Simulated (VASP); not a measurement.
Calculation: revPBE GGA, VASP's PBE PAW potentials (set 64) (plane waves; VASP).

Input for VASP

### POSCAR
```
NiO
1
    4.2244471074     2.1103285227     2.1103285227
    2.1103285227     4.2244471074     2.1103285227
    2.1103285227     2.1103285227     4.2244471074
Ni O
2 2
Direct
  0.0000000000   0.0000000000   0.0000000000
  0.5000000000   0.5000000000   0.5000000000
  0.2500000000   0.2500000000   0.2500000000
  0.7500000000   0.7500000000   0.7500000000
```

KPOINTS:
```
k-points along high-symmetry lines
12
Line-mode
Reciprocal
  0.000000   0.000000   0.000000 ! GAMMA
  0.500000   0.500000   0.500000 ! T

  0.500000   0.500000   0.500000 ! T
  0.812500   0.187500   0.500000 ! H_2

  0.500000  -0.187500   0.187500 ! H_0
  0.500000  -0.000000  -0.000000 ! L

  0.500000  -0.000000  -0.000000 ! L
  0.000000   0.000000   0.000000 ! GAMMA

  0.000000   0.000000   0.000000 ! GAMMA
  0.343750  -0.343750   0.000000 ! S_0

  0.656250   0.000000   0.343750 ! S_2
  0.500000   0.000000   0.500000 ! F

  0.500000   0.000000   0.500000 ! F
  0.000000   0.000000   0.000000 ! GAMMA
```

INCAR:
```
PREC  =  Accurate
ENCUT  =  520
NELM  =  100   ! most electronic steps
ALGO  =  Normal   ! blocked Davidson
ISPIN  =  2   ! spin-polarised
LREAL  =  .False.
LMAXMIX  =  4   ! l cut-off of mixed one-centre charges
EDIFF  =  1E-7   ! SCF stop (eV)
LWAVE  =  .False.
MAGMOM  =  1.4 -1.4 2*0.0
LORBIT  =  11
LCHARG  =  .False.
SIGMA  =  0.05   ! width (eV)
SYSTEM  =  NiO
LASPH  =  .True.
GGA  =  RE   ! revPBE
ISMEAR  =  0   ! Gaussian
ICHARG  =  11   ! fixed density
```

POTCAR, in this order: Ni O (PBE.64 set). Program: vasp_std. Read from the step before: CHGCAR.

Problem. What will the output report for the number of irreducible k-points (NKPTS), largest plane-wave count, number of space-group operations, FFT grid (NGX, NGY, NGZ)?

Solution. 
```json
{
 "number of irreducible k-points (NKPTS)": "84",
 "largest_plane_wave_count": "1039",
 "number_of_space_group_operations": "12",
 "FFT grid (NGX, NGY, NGZ)": "40 × 40 × 40"
}
```

The compound is NiO in the rock salt, AFM-II order structure. It was relaxed first.
